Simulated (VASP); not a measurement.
VASP ran on this input.

KPOINTS:
```
Automatic mesh
0
Gamma
5 5 3
0 0 0
```

POSCAR:
```
PbI2
1.0
  2.3136619030  -4.0073801331   0.0000000000
  2.3136619030   4.0073801331   0.0000000000
  0.0000000000   0.0000000000   7.2445345680
Pb I
1 2
Cartesian
  0.0000000000   0.0000000000   0.0000000000
  2.3136619030   1.3357960493   1.8633875280
  2.3136619030  -1.3357960493   5.3811470400
```

### INCAR
```
# general
SYSTEM  = PbI2
PREC    = Accurate
ENCUT   = 400
LREAL   = F
LASPH   = T

# electronic loop
EDIFF   = 1E-6
NELM    = 100
ALGO    = Normal
LMAXMIX = 4
LMIXTAU = T

# smearing
ISMEAR  = 0
SIGMA   = 0.05

# functional
METAGGA = R2SCAN

# ions
IBRION  = 2
NSW     = 60
ISIF    = 3
EDIFFG  = -0.02

# output
LWAVE   = F
LCHARG  = F
```

POTCAR, in this order: Pb_d I (PBE.64 set). Program: vasp_std.

**Question.** Write an equivalent input for the unnamed code.

**Answer.** One equivalent input (not run):
Unnamed-code input:
```yaml
crystal:
  lattice:
    - [2.3136619, -4.0073801, 0.0000000]
    - [2.3136619, 4.0073801, 0.0000000]
    - [0.0000000, 0.0000000, 7.2445346]
  atoms:
    - { symbol: Pb, position: [0.0000000, 0.0000000, 0.0000000] }
    - { symbol: I, position: [0.3333330, 0.6666670, 0.2572129] }
    - { symbol: I, position: [0.6666670, 0.3333330, 0.7427871] }
kpoints:
  mp_grid: { grid: [5, 5, 3] }
hamiltonian:
  xc: r2scan
  pseudopotentials: { kind: paw }
scf:
  occupations: { method: gaussian, width: 0.05 }
  max_iter: 100
relax:
  max_steps: 60
  f_tol: 0.02
  cell: {}
output: { forces: true, stress: true, eigenvalues: true }
```
Limits of the translation: each code has its own PAW files, so the cut-off isn't converted (ENCUT is set for VASP's; basis.ecutwfc is left out, and the unnamed code then takes the one that its files recommend); the unnamed code stops its SCF on the density residual and VASP on the energy change (EDIFF).

The compound is PbI2 in the 1T layered structure. It was relaxed first, which changed the volume by +7 %. The start is the result of an earlier pass.
